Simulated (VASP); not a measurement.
Computed with r2SCAN meta-GGA, VASP's PBE PAW potentials (set 64) (plane waves; VASP).

The input files of a VASP run:

KPOINTS:
```
Automatic mesh
0
Gamma
9 9 9
0 0 0
```

**INCAR**
```
! general
SYSTEM  = Sn
PREC    = Accurate
ENCUT   = 400
LREAL   = .FALSE.
LASPH   = .TRUE.

! electronic loop
EDIFF   = 1E-8
NELM    = 100
ALGO    = Normal
LMAXMIX = 4
LMIXTAU = .TRUE.

! smearing
ISMEAR  = 1
SIGMA   = 0.1

! functional
METAGGA = R2SCAN

! ions
IBRION  = 1
NSW     = 30
ISIF    = 2
EDIFFG  = -0.001

! output
LWAVE   = .FALSE.
LCHARG  = .FALSE.
```

### POSCAR
```
Sn
1.0
  0.0000000000   3.2823281959   3.2823281959
  3.2823281959   0.0000000000   3.2823281959
  3.2823281959   3.2823281959   0.0000000000
Sn
2
Direct
  0.0000000000   0.0000000000   0.0000000000
  0.2500000000   0.2500000000   0.2500000000
```

POTCAR, in this order: Sn_d (PBE.64 set). Program: vasp_std.

Output

File OSZICAR:
```
       N       E                     dE             d eps       ncg     rms          rms(c)
DAV:   1     0.151515179821E+03    0.15152E+03   -0.13527E+04  1262   0.195E+03
DAV:   2    -0.347096222420E+02   -0.18622E+03   -0.18414E+03  1264   0.404E+02
DAV:   3    -0.530825235308E+02   -0.18373E+02   -0.18241E+02  1384   0.143E+02
DAV:   4    -0.536876499929E+02   -0.60513E+00   -0.60457E+00  1414   0.284E+01
DAV:   5    -0.537134801056E+02   -0.25830E-01   -0.25830E-01  1750   0.520E+00    0.472E+00
DAV:   6    -0.496495958790E+02    0.40639E+01   -0.13686E+00  1366   0.215E+01    0.228E+00
DAV:   7    -0.490111096092E+02    0.63849E+00   -0.49757E-01  1318   0.863E+00    0.888E-01
DAV:   8    -0.495702385892E+02   -0.55913E+00   -0.36799E-01  1266   0.577E+00    0.384E-01
DAV:   9    -0.494773096236E+02    0.92929E-01   -0.21975E-02  1304   0.133E+00    0.266E-01
DAV:  10    -0.494776347501E+02   -0.32513E-03   -0.29230E-03  1292   0.548E-01    0.237E-01
DAV:  11    -0.494809386605E+02   -0.33039E-02   -0.46888E-03  1270   0.742E-01    0.528E-02
DAV:  12    -0.494885320117E+02   -0.75934E-02   -0.28851E-03  1264   0.533E-01    0.306E-02
DAV:  13    -0.494890664156E+02   -0.53440E-03   -0.11497E-04  1420   0.989E-02    0.277E-02
DAV:  14    -0.494896686938E+02   -0.60228E-03   -0.11291E-04  1260   0.118E-01    0.114E-02
DAV:  15    -0.494898129842E+02   -0.14429E-03   -0.14771E-04  1262   0.101E-01    0.845E-03
DAV:  16    -0.494898404417E+02   -0.27457E-04   -0.19022E-05  1260   0.375E-02    0.219E-03
DAV:  17    -0.494898586606E+02   -0.18219E-04   -0.23388E-06  1332   0.169E-02    0.892E-04
DAV:  18    -0.494898559060E+02    0.27545E-05   -0.19783E-07  1274   0.536E-03    0.636E-04
DAV:  19    -0.494898575698E+02   -0.16638E-05   -0.60914E-08   988   0.292E-03    0.445E-04
DAV:  20    -0.494898563303E+02    0.12396E-05   -0.72058E-08   980   0.269E-03    0.773E-05
DAV:  21    -0.494898566454E+02   -0.31514E-06   -0.10366E-08   950   0.120E-03    0.145E-04
DAV:  22    -0.494898565498E+02    0.95666E-07   -0.68719E-10   632   0.352E-04    0.130E-04
DAV:  23    -0.494898565925E+02   -0.42783E-07   -0.16444E-10   630   0.180E-04    0.977E-05
DAV:  24    -0.494898565314E+02    0.61106E-07   -0.16457E-10   630   0.169E-04    0.263E-05
DAV:  25    -0.494898565314E+02    0.12278E-10   -0.52141E-11   630   0.834E-05
   1 F= -.49489857E+02 E0= -.49489834E+02  d E =-.494899E+02
```

OUTCAR:
```
------------------------ aborting loop because EDIFF is reached ----------------------------------------
  FORCE on cell =-STRESS in cart. coord.  units (eV):
  Direction    XX          YY          ZZ          XY          YZ          ZX
  --------------------------------------------------------------------------------------
  Total       -0.0041082     -0.0041082     -0.0041082     -0.0000000     -0.0000000     -0.0000000
  in kB       -0.0930646     -0.0930646     -0.0930646     -0.0000000     -0.0000000     -0.0000000
  external PRESSURE =      -0.0930646 kB  Pullay stress =       0.0000000 kB
  volume of cell :       70.73
      direct lattice vectors                 reciprocal lattice vectors
     0.000000000  3.282328196  3.282328196    -0.152330898  0.152330898  0.152330898
     3.282328196  0.000000000  3.282328196     0.152330898 -0.152330898  0.152330898
     3.282328196  3.282328196  0.000000000     0.152330898  0.152330898 -0.152330898
 POSITION                                       TOTAL-FORCE (eV/Angst)
 -----------------------------------------------------------------------------------
      0.00000      0.00000      0.00000         0.000000      0.000000      0.000000
      1.64116      1.64116      1.64116        -0.000000     -0.000000     -0.000000
 -----------------------------------------------------------------------------------
    total drift:                                0.000000      0.000000      0.000000
  FREE ENERGIE OF THE ION-ELECTRON SYSTEM (eV)
  ---------------------------------------------------
  free  energy   TOTEN  =       -49.4898565314 eV

  energy  without entropy=      -49.4897898208  energy(sigma->0) =      -49.48983429

 reached required accuracy - stopping structural energy minimisation
```
(Selected blocks of OUTCAR.)

### OUTCAR
```
 val. band max:        5.2224591705   @ k =   0.0000   0.0000   0.0000

 cond. band min:       5.3029442791   @ k =   0.4444   0.0000   0.0000


 Fermi energy:         5.2313004061

 k-point     1 :       0.0000    0.0000    0.0000
  band No.  band energies     occupation
      1     -17.1186      2.00000
      2     -17.1186      2.00000
      3     -17.1186      2.00000
      4     -17.0566      2.00000
      5     -17.0566      2.00000
      6     -16.7609      2.00000
      7     -16.7609      2.00000
      8     -16.7609      2.00000
      9     -16.7457      2.00000
     10     -16.7457      2.00000
     11      -5.6786      2.00000
     12       4.6060      2.00000
     13       5.2224      1.15076
     14       5.2225      1.14900
     15       5.2225      1.14900
     16       7.4361      0.00000
     17       7.4362      0.00000
     18       7.4362      0.00000

 k-point     2 :       0.1111    0.0000    0.0000
  band No.  band energies     occupation
      1     -17.1271      2.00000
      2     -17.1271      2.00000
      3     -17.1157      2.00000
      4     -17.0447      2.00000
      5     -17.0446      2.00000
      6     -16.7765      2.00000
      7     -16.7765      2.00000
      8     -16.7645      2.00000
      9     -16.7322      2.00000
     10     -16.7322      2.00000
     11      -5.5569      2.00000
     12       3.1936      2.00000
     13       4.9893      2.00329
     14       4.9894      2.00330
     15       5.8323     -0.00000
     16       7.7392      0.00000
     17       7.7392      0.00000
     18       8.0032      0.00000

 k-point     3 :       0.2222    0.0000    0.0000
  band No.  band energies     occupation
      1     -17.1405      2.00000
      2     -17.1405      2.00000
      3     -17.1083      2.00000
      4     -17.0232      2.00000
      5     -17.0232      2.00000
      6     -16.7953      2.00000
      7     -16.7953      2.00000
      8     -16.7737      2.00000
      9     -16.7182      2.00000
...
```

Unless said otherwise, spin-orbit coupling is left out, though it shifts the bands of the heavy elements here.

The compound is Sn in the diamond structure, grey tin, stable below 13 °C. It was relaxed first. The start is the result of an earlier pass. The printed valence and conduction band edges don't mark a real gap: bands 13 to 15 are degenerate at Γ and partly filled, so the gap is zero.
